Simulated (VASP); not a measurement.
# Settings for H₂Te: molecular dynamics at constant energy

H₂Te, molecule in box, 3 atoms in the cell. PBE, molecular dynamics; PAW potentials Te, H (PBE set). VASP 6.6.1.

Wanted: spread of the conserved energy within 1 meV/atom.

Ensemble: NVE; Temperature set (K): 1000; Hydrogen mass (amu): natural.

POSCAR:
```
TeH2
1.0
   11.0000000000      0.0000000000      0.0000000000
    0.0000000000     11.0000000000      0.0000000000
    0.0000000000      0.0000000000     10.0000000000
Te H
1 2
Direct
    0.5657545500      0.4415863600      0.5429100000
    0.5360000000      0.5891500000      0.5436200000
    0.4366090900      0.4146681800      0.4631800000
```

## Time step (fs)

| Time step (fs) | Spread of the conserved energy (meV/atom) | Time (s) |
|---|---|---|
| 3 | 115.5 | 50 |
| 2 | 12.1 | 61 |
| 1.5 | 9.6 | 64 |
| 1 | 4.0 | 75 |
| 0.75 | 2.2 | 96 |
| 0.5 | 1.0 | 156 |
| 0.25 (reference) | 0.2 | 219 |

Chosen: 0.5, the loosest value from which every tighter one stays within the tolerance.

## All choices together

| Input | Spread of the conserved energy (meV/atom) | Time (s) |
|---|---|---|
| chosen settings | 1.0 | 156 |
| reference settings throughout | 0.2 | 219 |

The tolerance is met.

## The input

INCAR:
```
GGA = PE
PREC = Normal
ENCUT = 250
EDIFF = 1E-6
NELMIN = 4
NELM = 60
ALGO = Normal
LREAL = Auto
LASPH = T
ISMEAR = 0
SIGMA = 0.05
ISYM = 0
LWAVE = F
LCHARG = F
IBRION = 0
NSW = 80
POTIM = 0.5
TEBEG = 1000
MDALGO = 1
ANDERSEN_PROB = 0.0
ISIF = 0
RANDOM_SEED = 963927 0 0
NCORE = 4
```

KPOINTS:
```
k-points
0
Gamma
  1 1 1
```

Commands:
```
cat potpaw_PBE.64/Te/POTCAR potpaw_PBE.64/H/POTCAR > POTCAR
mpirun -np 4 vasp_gam > vasp.out
```

Limits: 40 fs of 3 atoms are too short for converged averages.

The chosen input took VASP 6.6.1 156 s on 4 cores (Intel Xeon Platinum 8259CL @ 2.50GHz (Skylake/Cascade Lake)), a shared host.

## An input that fails: time step far too long

It runs to its end, but gives no usable result.

Changed tags against the starting input:
```
- NSW = 80
- POTIM = 0.5
+ NSW = 20
+ POTIM = 5
```
